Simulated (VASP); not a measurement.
A convergence study with VASP on ZnS (zinc blende): one setting is varied, all else stays as given below, so the limit is that of these other settings. Each run relaxes cell and ions from the cell shown. The basis is that of the starting cell, so low cut-offs carry a Pulay error.

```xyz
2
Lattice="0.0000 2.7050 2.7050 2.7050 0.0000 2.7050 2.7050 2.7050 0.0000" Properties=species:S:1:pos:R:3 pbc="T T T"
Zn     0.0000     0.0000     0.0000
S      1.3525     1.3525     1.3525
```

The numbers are results of LDA (Ceperley-Alder, Perdew-Zunger), VASP's LDA PAW potentials (set 64) (plane waves; VASP 6.6.1), not measurements. The tightest run used: 700 eV cut-off, 7×7×7 Γ-centred mesh, Gaussian smearing of 0.050 eV, potentials Zn S.

Gaps are read on the run's mesh, which can miss a band edge.

The settings run are ENCUT = 200; ENCUT = 250; ENCUT = 300; ENCUT = 350; ENCUT = 400; ENCUT = 450; ENCUT = 500; ENCUT = 600; ENCUT = 650; ENCUT = 700. From which on does the relaxed volume stay within 0.05 Å³/atom of the tightest run?

From ENCUT = 400 on: it is off by 0.048 there and by no more than 0.05 in any finer run, while ENCUT = 350 is off by 0.067.
```json
[
 {"setting": "ENCUT = 200", "relaxed volume (Å³/atom)": "16.332", "E (eV/atom)": "-4.3254", "gap on the mesh (eV)": "2.792", "plane waves": "262", "difference judged (Å³/atom)": "2.303"},
 {"setting": "ENCUT = 250", "relaxed volume (Å³/atom)": "18.166", "E (eV/atom)": "-4.1197", "gap on the mesh (eV)": "2.256", "plane waves": "363", "difference judged (Å³/atom)": "0.469"},
 {"setting": "ENCUT = 300", "relaxed volume (Å³/atom)": "18.595", "E (eV/atom)": "-4.1033", "gap on the mesh (eV)": "2.148", "plane waves": "489", "difference judged (Å³/atom)": "0.040"},
 {"setting": "ENCUT = 350", "relaxed volume (Å³/atom)": "18.567", "E (eV/atom)": "-4.1048", "gap on the mesh (eV)": "2.159", "plane waves": "609", "difference judged (Å³/atom)": "0.067"},
 {"setting": "ENCUT = 400", "relaxed volume (Å³/atom)": "18.587", "E (eV/atom)": "-4.1048", "gap on the mesh (eV)": "2.156", "plane waves": "726", "difference judged (Å³/atom)": "0.048"},
 {"setting": "ENCUT = 450", "relaxed volume (Å³/atom)": "18.620", "E (eV/atom)": "-4.1039", "gap on the mesh (eV)": "2.149", "plane waves": "881", "difference judged (Å³/atom)": "0.015"},
 {"setting": "ENCUT = 500", "relaxed volume (Å³/atom)": "18.630", "E (eV/atom)": "-4.1036", "gap on the mesh (eV)": "2.146", "plane waves": "1014", "difference judged (Å³/atom)": "0.004"},
 {"setting": "ENCUT = 600", "relaxed volume (Å³/atom)": "18.629", "E (eV/atom)": "-4.1038", "gap on the mesh (eV)": "2.147", "plane waves": "1363", "difference judged (Å³/atom)": "0.006"},
 {"setting": "ENCUT = 650", "relaxed volume (Å³/atom)": "18.632", "E (eV/atom)": "-4.1037", "gap on the mesh (eV)": "2.146", "plane waves": "1500", "difference judged (Å³/atom)": "0.003"},
 {"setting": "ENCUT = 700", "relaxed volume (Å³/atom)": "18.635", "E (eV/atom)": "-4.1036", "gap on the mesh (eV)": "2.146", "plane waves": "1687", "difference judged (Å³/atom)": "0.000"}
]
```

The compound is ZnS in the zinc blende structure.
